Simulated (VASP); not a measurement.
Level of theory: PBEsol GGA, VASP's PBE PAW potentials (set 64) (plane waves; VASP 6.6.1).

A VASP calculation is set up with these files.

**POSCAR**
```
FeAl
1
    2.6817990323     0.0000000000     0.0000000000
   -1.3408995162     2.3225059827     0.0000000000
    0.0000000000     0.0000000000     7.9833355628
Fe Al
2 2
Direct
  0.0000000000   0.0000000000   0.0000000000
  0.0000000000   0.0000000000   0.5000000000
  0.3333330000   0.6666670000   0.2500000000
  0.6666670000   0.3333330000   0.7500000000
```

INCAR:
```
SYSTEM = FeAl
PREC = Accurate
ENCUT = 400
EDIFF = 1E-7
NELM = 100
ALGO = Normal
LREAL = .FALSE.
LASPH = .TRUE.
ISMEAR = -5
GGA = PS
LMAXMIX = 4
ISPIN = 2
MAGMOM = 2.0 2.0 -0.0 -0.0
LORBIT = 11
LWAVE = .FALSE.
LCHARG = .TRUE.
NEDOS = 601
ISIF = 2
LEFG = .TRUE.
```

**KPOINTS**
```
Automatic mesh
0
Gamma
15 15 5
0 0 0
```

POTCAR, in this order: Fe Al (PBE.64 set). Program: vasp_std.

Output

### OSZICAR
```
       N       E                     dE             d eps       ncg     rms          rms(c)
DAV:   1     0.947835041419E+02    0.94784E+02   -0.80079E+03  5540   0.111E+03
DAV:   2    -0.264549700313E+02   -0.12124E+03   -0.11525E+03  5508   0.257E+02
DAV:   3    -0.311814980219E+02   -0.47265E+01   -0.45995E+01  7560   0.607E+01
DAV:   4    -0.312776592237E+02   -0.96161E-01   -0.95952E-01  6916   0.808E+00
DAV:   5    -0.312804730982E+02   -0.28139E-02   -0.28208E-02  7386   0.130E+00    0.205E+01
DAV:   6    -0.365337338096E+02   -0.52533E+01   -0.96294E+01  7234   0.151E+02    0.308E+01
DAV:   7    -0.267432630447E+02    0.97905E+01   -0.58666E+01  7183   0.984E+01    0.432E+00
DAV:   8    -0.267770058692E+02   -0.33743E-01   -0.85188E-01  6054   0.739E+00    0.269E+00
DAV:   9    -0.267354398880E+02    0.41566E-01   -0.14149E-01  7465   0.490E+00    0.188E+00
DAV:  10    -0.267444452793E+02   -0.90054E-02   -0.25502E-02  8007   0.199E+00    0.176E+00
DAV:  11    -0.267168611335E+02    0.27584E-01   -0.25340E-02  7776   0.200E+00    0.133E+00
DAV:  12    -0.266836294816E+02    0.33232E-01   -0.52903E-02  7821   0.316E+00    0.158E+00
DAV:  13    -0.266498233985E+02    0.33806E-01   -0.83637E-02  7844   0.380E+00    0.156E+00
DAV:  14    -0.266558345240E+02   -0.60111E-02   -0.35208E-03  8006   0.774E-01    0.150E+00
DAV:  15    -0.267045268335E+02   -0.48692E-01   -0.15007E-01  7757   0.532E+00    0.182E+00
DAV:  16    -0.267431671427E+02   -0.38640E-01   -0.53550E-02  8146   0.299E+00    0.254E+00
DAV:  17    -0.266378116904E+02    0.10536E+00   -0.44480E-01  7726   0.957E+00    0.195E+00
DAV:  18    -0.265572001945E+02    0.80611E-01   -0.54280E-01  7821   0.963E+00    0.369E+00
DAV:  19    -0.265763232326E+02   -0.19123E-01   -0.15331E-02  8215   0.122E+00    0.400E+00
DAV:  20    -0.265670207162E+02    0.93025E-02   -0.12730E-03  7438   0.514E-01    0.388E+00
DAV:  21    -0.265490239708E+02    0.17997E-01   -0.14282E-02  7502   0.153E+00    0.330E+00
DAV:  22    -0.265447247581E+02    0.42992E-02   -0.10090E-02  7703   0.133E+00    0.284E+00
DAV:  23    -0.265464418948E+02   -0.17171E-02   -0.10731E-03  8006   0.414E-01    0.274E+00
DAV:  24    -0.265485624346E+02   -0.21205E-02   -0.72457E-04  8218   0.294E-01    0.285E+00
DAV:  25    -0.266045632111E+02   -0.56001E-01   -0.10728E-01  7554   0.428E+00    0.498E+00
DAV:  26    -0.265689910892E+02    0.35572E-01   -0.25739E-02  7445   0.227E+00    0.453E+00
DAV:  27    -0.266200759540E+02   -0.51085E-01   -0.51122E-02  7655   0.275E+00    0.603E+00
DAV:  28    -0.266165330509E+02    0.35429E-02   -0.13759E-03  7445   0.452E-01    0.586E+00
DAV:  29    -0.266121358798E+02    0.43972E-02   -0.86950E-03  8214   0.116E+00    0.526E+00
DAV:  30    -0.265710680046E+02    0.41068E-01   -0.88957E-02  7866   0.359E+00    0.328E+00
DAV:  31    -0.265711552949E+02   -0.87290E-04   -0.21007E-01  7903   0.483E+00    0.227E+00
DAV:  32    -0.265585389858E+02    0.12616E-01   -0.20241E-02  7835   0.146E+00    0.138E+00
DAV:  33    -0.265759047790E+02   -0.17366E-01   -0.25927E-02  7607   0.194E+00    0.201E+00
DAV:  34    -0.265711228948E+02    0.47819E-02   -0.76374E-04  7771   0.397E-01    0.192E+00
DAV:  35    -0.265669192077E+02    0.42037E-02   -0.90176E-04  7958   0.370E-01    0.183E+00
DAV:  36    -0.265691026666E+02   -0.21835E-02   -0.11275E-03  7954   0.361E-01    0.185E+00
DAV:  37    -0.265570350413E+02    0.12068E-01   -0.21253E-02  7771   0.141E+00    0.983E-01
DAV:  38    -0.265545783004E+02    0.24567E-02   -0.76606E-03  8385   0.697E-01    0.409E-01
DAV:  39    -0.265553028523E+02   -0.72455E-03   -0.16120E-04  6970   0.167E-01    0.426E-01
DAV:  40    -0.265653861816E+02   -0.10083E-01   -0.17828E-02  7577   0.183E+00    0.160E+00
DAV:  41    -0.265622613331E+02    0.31248E-02   -0.44940E-03  8117   0.592E-01    0.138E+00
DAV:  42    -0.265623508014E+02   -0.89468E-04   -0.10938E-03  8191   0.336E-01    0.144E+00
DAV:  43    -0.265553842307E+02    0.69666E-02   -0.11859E-02  7528   0.134E+00    0.459E-01
DAV:  44    -0.265553985585E+02   -0.14328E-04   -0.24251E-03  8300   0.445E-01    0.430E-01
DAV:  45    -0.265548728181E+02    0.52574E-03   -0.20646E-04  7986   0.176E-01    0.277E-01
DAV:  46    -0.265545778168E+02    0.29500E-03   -0.16129E-04  7741   0.170E-01    0.115E-01
DAV:  47    -0.265546384224E+02   -0.60606E-04   -0.41265E-05  7722   0.907E-02    0.183E-01
DAV:  48    -0.265547450212E+02   -0.10660E-03   -0.21132E-04  8475   0.127E-01    0.171E-01
DAV:  49    -0.265546835221E+02    0.61499E-04   -0.24875E-04  7812   0.160E-01    0.461E-02
DAV:  50    -0.265547016908E+02   -0.18169E-04   -0.92699E-05  8563   0.760E-02    0.435E-02
DAV:  51    -0.265547210865E+02   -0.19396E-04   -0.79779E-05  8618   0.669E-02    0.721E-02
DAV:  52    -0.265547364114E+02   -0.15325E-04   -0.78639E-05  8178   0.875E-02    0.199E-02
DAV:  53    -0.265547783111E+02   -0.41900E-04   -0.10204E-05  8393   0.269E-02    0.919E-03
DAV:  54    -0.265547442370E+02    0.34074E-04   -0.65363E-06  7892   0.237E-02    0.254E-02
DAV:  55    -0.265547818067E+02   -0.37570E-04   -0.10943E-05  8176   0.317E-02    0.703E-03
DAV:  56    -0.265547833374E+02   -0.15308E-05   -0.35990E-06  5182   0.135E-02    0.628E-03
DAV:  57    -0.265547838217E+02   -0.48427E-06   -0.36466E-07  4335   0.542E-03    0.292E-03
DAV:  58    -0.265547843676E+02   -0.54593E-06   -0.48178E-07  3014   0.523E-03    0.926E-04
DAV:  59    -0.265547844538E+02   -0.86151E-07   -0.19152E-07  2778   0.323E-03
   1 F= -.26554784E+02 E0= -.26554784E+02  d E =0.000000E+00  mag=     0.0000
```

**OUTCAR**
```
------------------------ aborting loop because EDIFF is reached ----------------------------------------
  FORCE on cell =-STRESS in cart. coord.  units (eV):
  Direction    XX          YY          ZZ          XY          YZ          ZX
  --------------------------------------------------------------------------------------
  Total       -1.6698670     -1.6698669     -4.8473589      0.0000000      0.0000000      0.0000000
  in kB      -53.8052953    -53.8052903   -156.1882307      0.0000000      0.0000000      0.0000000
  external PRESSURE =     -87.9329388 kB  Pullay stress =       0.0000000 kB
  volume of cell :       49.72
      direct lattice vectors                 reciprocal lattice vectors
     2.681799032  0.000000000  0.000000000     0.372884019  0.215284698  0.000000000
    -1.340899516  2.322505983  0.000000000     0.000000000  0.430569397  0.000000000
     0.000000000  0.000000000  7.983335563     0.000000000  0.000000000  0.125260925
 POSITION                                       TOTAL-FORCE (eV/Angst)
 -----------------------------------------------------------------------------------
      0.00000      0.00000      0.00000        -0.000000      0.000000      0.000000
      0.00000      0.00000      3.99167        -0.000000      0.000000      0.000000
     -0.00000      1.54834      1.99583        -0.000000      0.000000      0.000000
      1.34090      0.77417      5.98750         0.000000     -0.000000     -0.000000
 -----------------------------------------------------------------------------------
    total drift:                                0.000000     -0.000000     -0.000000
  FREE ENERGIE OF THE ION-ELECTRON SYSTEM (eV)
  ---------------------------------------------------
  free  energy   TOTEN  =       -26.5547844538 eV

  energy  without entropy=      -26.5547844538  energy(sigma->0) =      -26.55478445

 total charge

# of ion       s       p       d       tot
------------------------------------------
    1        0.433   0.499   6.359   7.290
    2        0.433   0.499   6.359   7.290
    3        0.417   0.427   0.000   0.844
    4        0.417   0.427   0.000   0.844
--------------------------------------------------
tot          1.699   1.852  12.717  16.268

 magnetization (x)

# of ion       s       p       d       tot
------------------------------------------
    1        0.000  -0.000   0.000   0.000
    2        0.000  -0.000   0.000   0.000
    3       -0.000  -0.000   0.000  -0.000
    4       -0.000  -0.000   0.000  -0.000
--------------------------------------------------
tot         -0.000  -0.000   0.000   0.000

 Electric field gradients after diagonalization (V/A^2)
 (convention: |V_zz| > |V_xx| > |V_yy|)
----------------------------------------------------------------------
 ion       V_xx      V_yy      V_zz     asymmetry (V_yy - V_xx)/ V_zz
----------------------------------------------------------------------
   1      30.823    30.819   -61.641       0.000
   2      30.823    30.819   -61.641       0.000
   3      10.791    10.791   -21.582       0.000
   4      10.791    10.791   -21.582       0.000
```
(Selected blocks of OUTCAR.)

For a metal the tetrahedron method with Blöchl corrections gives inexact stress and forces.

The structure was generated: FeAl was put into the NiAs type (P6_3/mmc), which need not be its known phase. A relaxation run first changed the volume by -37 %, but the cell is not at equilibrium in this calculation: the pressure is -8.8 GPa (-15.6 GPa along c), far more than the tetrahedron method explains. The Fe moments, started parallel at 2 μB, fell to zero, so the energy and field gradients are those of a non-magnetic state of this strained cell, which need not be its lowest state.
